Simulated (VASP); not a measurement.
A convergence study with VASP on Ru (hcp): one setting is varied, all else stays as given below, so the limit is that of these other settings.

```xyz
2
Lattice="1.3550 -2.3469 0.0000 1.3550 2.3469 0.0000 0.0000 0.0000 4.2800" Properties=species:S:1:pos:R:3 pbc="T T T"
Ru     1.3550     0.7823     1.0700
Ru     1.3550    -0.7823     3.2100
```

Computed with PBEsol GGA, VASP's PBE PAW potentials (set 64) (plane waves; VASP 6.6.1). The tightest run used: 550 eV cut-off, 25×25×15 Γ-centred mesh, first-order Methfessel-Paxton smearing of 0.10 eV, potentials Ru_pv.

| setting | E (eV/atom) | pressure (GPa) | irreducible k-points |
|---|---|---|---|
| 1×1×1 mesh | -9.2878 | 59.91 | 1 |
| 2×2×1 mesh | -9.8465 | -0.30 | 2 |
| 3×3×2 mesh | -9.7128 | 1.34 | 6 |
| 4×4×2 mesh | -10.3467 | -10.84 | 8 |
| 5×5×3 mesh | -10.1649 | -8.03 | 10 |
| 6×6×4 mesh | -10.1272 | -6.50 | 21 |
| 7×7×4 mesh | -10.1290 | -6.80 | 24 |
| 8×8×5 mesh | -10.1846 | -7.66 | 30 |
| 9×9×5 mesh | -10.1771 | -7.47 | 36 |
| 10×10×6 mesh | -10.1540 | -7.16 | 56 |

Problem. These are the cheaper rows. Estimate the results at 25×25×15 mesh, and how far the last row shown lies from them.

Solution. 
| quantity | tightest run | last row shown is off by |
|---|---|---|
| E (eV/atom) | -10.1644 | 0.0104 |
| pressure (GPa) | -7.27 | 0.10 |

VASP warned of too few bands at 2×2×1 mesh; 3×3×2 mesh.

The compound is Ru in the hcp structure. The cell was not relaxed at this level.
